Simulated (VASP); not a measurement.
Level of theory: SCAN meta-GGA, VASP's PBE PAW potentials (set 64) (plane waves; VASP 6.6.1).

VASP input:

### INCAR
```
! general
SYSTEM  = CsPbI3
PREC    = Accurate
ENCUT   = 520
LREAL   = .FALSE.
LASPH   = .TRUE.

! electronic loop
EDIFF   = 1E-6
NELM    = 100
ALGO    = Normal
LMAXMIX = 4
LMIXTAU = .TRUE.

! smearing
ISMEAR  = 0
SIGMA   = 0.05

! functional
METAGGA = SCAN

! ions
IBRION  = 2
NSW     = 60
ISIF    = 3
EDIFFG  = -0.02

! output
LWAVE   = .FALSE.
LCHARG  = .FALSE.
```

File POSCAR:
```
CsPbI3
1
    6.2078278950     0.0000000000    -0.0000000000
   -0.0000000000     6.2078278950    -0.0000000000
    0.0000000000    -0.0000000000     6.2078278950
Cs Pb I
1 1 3
Direct
  0.0000000000   0.0000000000   0.0000000000
  0.5000000000   0.5000000000   0.5000000000
  0.5000000000   0.0000000000   0.5000000000
  0.0000000000   0.5000000000   0.5000000000
  0.5000000000   0.5000000000   0.0000000000
```

File KPOINTS:
```
Automatic mesh
0
Gamma
4 4 4
0 0 0
```

POTCAR, in this order: Cs_sv Pb_d I (PBE.64 set). Program: vasp_std.

Energy and stress use the plane-wave basis of the starting cell. Unless said otherwise, spin-orbit coupling is left out, though it shifts the bands of the heavy elements here.

Q: Predict the energy per atom (σ→0), volume per atom, band gap (on the k-mesh).

A: 
* **energy per atom (σ→0)**: -45.801 eV/atom
* **band gap (on the k-mesh)**: 1.55 eV
* **volume per atom**: 50.62 Å³/atom

File OSZICAR:
```
...
DAV:   3    -0.229002449481E+03    0.94604E-02   -0.31247E-02   592   0.172E+00    0.155E-01
DAV:   4    -0.229003976388E+03   -0.15269E-02   -0.77095E-03   520   0.874E-01    0.918E-02
DAV:   5    -0.229004801153E+03   -0.82476E-03   -0.31634E-03   520   0.527E-01    0.455E-02
DAV:   6    -0.229005307040E+03   -0.50589E-03   -0.67770E-04   524   0.216E-01    0.146E-02
DAV:   7    -0.229005336459E+03   -0.29419E-04   -0.15177E-04   528   0.109E-01    0.742E-03
DAV:   8    -0.229005362314E+03   -0.25855E-04   -0.59367E-05   520   0.728E-02    0.244E-03
DAV:   9    -0.229005361415E+03    0.89894E-06   -0.79577E-06   548   0.290E-02
   3 F= -.22900536E+03 E0= -.22900536E+03  d E =-.401821E-01
```

The compound is CsPbI3 in the cubic perovskite structure, the ideal cubic form; the compound distorts at low or room temperature. This run relaxes it. Symmetry was kept, so distortions that lower it aren't found.
